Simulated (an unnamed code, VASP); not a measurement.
# CoB31N32 (Co_B) in two plane-wave programs, part 2 of 2

Wanted: the spread between two codes on one cell, functional and k mesh. The cell is taken from a series of runs on this material, whose earlier steps may have relaxed, scaled, displaced or heated it; both programs get it as it stands.

VASP 6.6.1 and the unnamed code.

So far: Set-up; the unnamed code: single point, HSE06.

In doubt: the hybrid run may have settled on a false gap or state (step 2), so the values of those runs are not to be relied on; where a d or f shell is part filled, a hybrid can land on a higher state (step 2), so the values of those runs are not to be relied on.

## (3) VASP: single point, HSE06

Level of this step: HSE06, spin-polarised from a ferromagnetic start; plane waves and PAW (B, N, Co) (VASP).

The same cell, functional, mesh and smearing now go to VASP, with its own data sets.

Lines of VASP's logs that name or quote its potential files are left out.

The run reads the wave functions of an earlier VASP run, which isn't shown here.

Input file INCAR:

```
SYSTEM = CoB31N32
PREC = Accurate
ENCUT = 520
EDIFF = 1E-06
NELM = 100
ISMEAR = -1
SIGMA = 0.01
LREAL = Auto
ALGO = Normal
LHFCALC = .TRUE.
AEXX = 0.25
GGA = PE
HFSCREEN = 0.208
LASPH = .TRUE.
NBANDS = 175
ISPIN = 2
MAGMOM = 0 0 -0 -0 0 0 -0 -0 0 0 -0 -0 -0 0 0 0 0 -0 -0 -0 -0 -0 -0 -0 -0 -0 0 -0 -0 -0 0 0 0 0.01 0.04 -0 0 0 0 0 -0 0 0 0 0 0.04 0.01 0 0 -0 0 0.01 0.04 0 0 0.04 0.01 0 0 0 0 0 -0 1.41
LMAXMIX = 4
PRECFOCK = Fast
LORBIT = 11
LWAVE = .FALSE.
LCHARG = .FALSE.
ISIF = 2
NUPDOWN = 2
```

Input file POSCAR:

```
CoB31N32
1.0
    7.2493347136      0.0000000000      0.0000000000
    0.0000000000      0.0000000000     -7.2493347136
    0.0000000000      7.2493347136      0.0000000000
B N Co
31 32 1
Direct
    0.0009082841      0.0000354779      0.9994516565
    0.9998842369      0.2496178477      0.2490328469
    0.2503460986      0.9992754892      0.2488871442
    0.2503445895      0.2494707494      0.9986927484
    0.0009113555      0.0000303001      0.4994513258
    0.0019330850      0.2496188151      0.7498683322
    0.2503485688      0.0007927871      0.7500149576
    0.2476236007      0.2462207912      0.4971906034
    0.0009105368      0.5000318797      0.9994501679
    0.0019313174      0.7504504758      0.2490385718
    0.2476203428      0.4977721775      0.2456385430
    0.2503483874      0.7506013795      0.0002080621
    0.0009061702      0.5000370721      0.4994520352
    0.9998849691      0.7504507306      0.7498635750
    0.2476237603      0.5022849980      0.7532573290
    0.2476220017      0.7538458174      0.5017012952
    0.5009074256      0.0000311621      0.9994516486
    0.4990257194      0.2458604736      0.2452786900
    0.7514667497      0.0007934186      0.2488877727
    0.7514700543      0.2494692169      0.0002067583
    0.5009060804      0.0000366658      0.4994529589
    0.5027831479      0.2458597840      0.7536205090
    0.7514685748      0.9992760101      0.7500171341
    0.7541865515      0.2462202927      0.5017068081
    0.5009049163      0.5000388591      0.9994493899
    0.5027730600      0.7542119947      0.2452764564
    0.7541858355      0.5022841630      0.2456392399
    0.7514635287      0.7505997381      0.9986935734
    0.4990363044      0.7542117727      0.7536241305
    0.7541900316      0.4977768704      0.7532640213
    0.7541894954      0.7538517977      0.4972025080
    0.1231162963      0.1224595147      0.3739420576
    0.1231133105      0.3745257249      0.1218782544
    0.3754338537      0.1221143280      0.1215340197
    0.3598400678      0.3572422164      0.3566486572
    0.1258559132      0.1250337016      0.8744527726
    0.1260733704      0.3753289792      0.6241548243
    0.3759454248      0.1245897803      0.6243989788
    0.3759430241      0.3750860908      0.8748925139
    0.1260725815      0.6247385419      0.3747495512
    0.1258568241      0.8750380407      0.1244515344
    0.3759462901      0.6249851563      0.1240062471
    0.3759432316      0.8754818069      0.3745018045
    0.1231223563      0.6255444909      0.8770146027
    0.1231188342      0.8776021211      0.6249583405
    0.3598647336      0.6428248638      0.6422208285
    0.3754333897      0.8779522465      0.8773680606
    0.6258710353      0.1245898390      0.3745008308
    0.6258686992      0.3750837594      0.1240064421
    0.8759585214      0.1250330643      0.1244509405
    0.8757345644      0.3753281939      0.3747448658
    0.6263868457      0.1221159983      0.8773674111
    0.6419627342      0.3572393111      0.6422510222
    0.8787019276      0.1224592231      0.6249585848
    0.8787029462      0.3745250774      0.8770236604
    0.6419420988      0.6428321990      0.3566707292
    0.6263809688      0.8779488770      0.1215393933
    0.8786907880      0.6255426888      0.1218858609
    0.8786976500      0.8776039271      0.3739451070
    0.6258670158      0.6249882189      0.8748973052
    0.6258702336      0.8754843650      0.6244029774
    0.8757384442      0.6247409077      0.6241533204
    0.8759562263      0.8750377661      0.8744505030
    0.5009195991      0.5000311705      0.4994434939
```

Input file KPOINTS:

```
Automatic mesh
0
Gamma
1 1 1
0 0 0
```

PAW data sets: B, N and Co (PBE family, release 64).

Run with:

```console
> export OMP_NUM_THREADS=3
> mpirun -np 1 vasp_gam
```

Numbers of over 12 decimals in the logs are rounded to 6 here.

What it wrote:

```text
[banner, memory and clock lines left out]
running    1 mpi-ranks, on    1 nodes
[...]
Offloading initialized ...    1 GPUs detected
[...]
LDA part: xc-table for (Slater+PW92), standard interpolation
 found WAVECAR, reading the header
 POSCAR, INCAR and KPOINTS ok, starting setup
[...]
reading WAVECAR
 the WAVECAR file was read successfully
 initial charge from wavefunction
 entering main loop
       N       E                     dE             d eps       ncg     rms          rms(c)
DAV:   1    -0.644805238461E+03   -0.64481E+03   -0.81096E+00   912   0.110E+01    0.402E+00
DAV:   2    -0.644889124695E+03   -0.83886E-01   -0.71420E-01   976   0.489E+00    0.383E+00
DAV:   3    -0.644883641118E+03    0.54836E-02   -0.15862E-01  1065   0.235E+00    0.250E+00
DAV:   4    -0.644882054642E+03    0.15865E-02   -0.17407E-02  1048   0.763E-01    0.162E+00
[...]
DAV:  12    -0.644881897074E+03   -0.29833E-05   -0.40131E-06   705   0.973E-03    0.276E-02
DAV:  13    -0.644881898627E+03   -0.15528E-05   -0.23574E-06   584   0.600E-03    0.180E-02
DAV:  14    -0.644881899430E+03   -0.80362E-06   -0.13653E-06   521   0.404E-03
   1 F= -.64488190E+03 E0= -.64488190E+03  d E =-.362717E-12  mag=     2.0000
```

Hardware: 1 × NVIDIA H100 80GB HBM3 (shared with other runs) with 1 MPI rank × 3 threads of AMD EPYC 7R13 (Zen 3), shared host.

From OUTCAR (step 3):

```text
  FREE ENERGIE OF THE ION-ELECTRON SYSTEM (eV)
  ---------------------------------------------------
  free  energy   TOTEN  =      -644.8818994304 eV

  energy  without entropy=     -644.8818994304  energy(sigma->0) =     -644.88189943

 magnetization (x)
# of ion       s       p       d       tot
------------------------------------------
    1        0.000   0.000   0.000   0.000
    2       -0.000   0.000   0.000   0.000
    3       -0.000   0.000   0.000  -0.000
    4       -0.000   0.000   0.000  -0.000
    5       -0.000   0.000   0.000   0.000
    6       -0.000   0.000   0.000   0.000
    7       -0.000   0.000   0.000  -0.000
    8        0.000  -0.001   0.000  -0.000
    9       -0.000   0.000   0.000   0.000
   10       -0.000   0.000   0.000   0.000
   11        0.000  -0.001   0.000  -0.000
   12       -0.000   0.000   0.000  -0.000
   13       -0.000  -0.000   0.000  -0.001
[...]
--------------------------------------------------
tot          0.022   0.313   1.458   1.794

[... 1 further part left out ...]
```

The cell holds one magnetic atom, so no antiferromagnetic order fits into it.

## (4) Differences

Known differences besides the potentials themselves: exact exchange at q = 0 is treated differently, which shows on coarse meshes; VASP keeps PBE cores, the unnamed code makes them for the functional; the data sets hold 270 valence electrons in the unnamed code (on its default PAW (the set named soft_2) files) and 262 in VASP; the cutoff is 420 eV in the unnamed code and 520 eV in VASP (PREC = Accurate, projectors in real space); VASP takes a coarser grid for exact exchange (PRECFOCK = Fast); site moments are counted in spheres of each program's own size. Total energies have different zeros and are not compared.

Compared:

| quantity | unnamed code | VASP | difference |
| --- | --- | --- | --- |
| total moment, fixed by the input (μB) | 2.00 | 2.00 | 0.00 |
| moment on Co64 (μB) | 1.41 | 1.58 | -0.18 |

Forces on 7 of the 64 atoms, those with the largest forces and the largest differences (eV/Å; atoms numbered as in POSCAR):

| atom | unnamed code x, y, z | VASP x, y, z |
| --- | --- | --- |
| B18 | -0.167, -0.087, 0.087 | -0.156, -0.079, 0.079 |
| B22 | 0.167, 0.088, 0.088 | 0.155, 0.081, 0.079 |
| B26 | 0.165, -0.088, -0.088 | 0.155, -0.079, -0.080 |
| N35 | 0.634, -0.224, 0.217 | 0.607, -0.244, 0.243 |
| N46 | 0.645, 0.216, -0.222 | 0.606, 0.247, -0.246 |
| N53 | -0.632, 0.225, 0.216 | -0.604, 0.246, 0.244 |
| N56 | -0.642, -0.215, -0.222 | -0.608, -0.244, -0.244 |

The forces differ by 9.2 meV/Å r.m.s., which is 8.4 % of the r.m.s. force of 0.110 eV/Å (both taken over all components).

## (5) Results

| Property | Result |
| --- | --- |
| r.m.s. force difference (single point, HSE06) | 9.2 meV/Å |

The r.m.s. force difference is 9.2 meV/Å (single point, HSE06), within the 12 meV/Å picked in this series as the mark of a large difference. The data sets hold unlike numbers of valence electrons (270 in the unnamed code and 262 in VASP), so part of the differences may come from the potentials. Such differences can come from data sets, numerical settings and the points named under the comparisons, not from the functional's error against experiment.

[Lines on the potential files, build, host, timing and source positions are cut from VASP's logs without a mark.]

[Logs are printed without paths, hosts, clocks, repeated set-up lines and the standing remarks that a program may print on its own settings, such as how far it seeks lower states.]

[Hosts, paths, dates, database ids (printed as entryN), source tags and the programs' standing remarks are cut or masked in the printed files.]

[VASP runs that did not converge can be left out without a line of their own.]
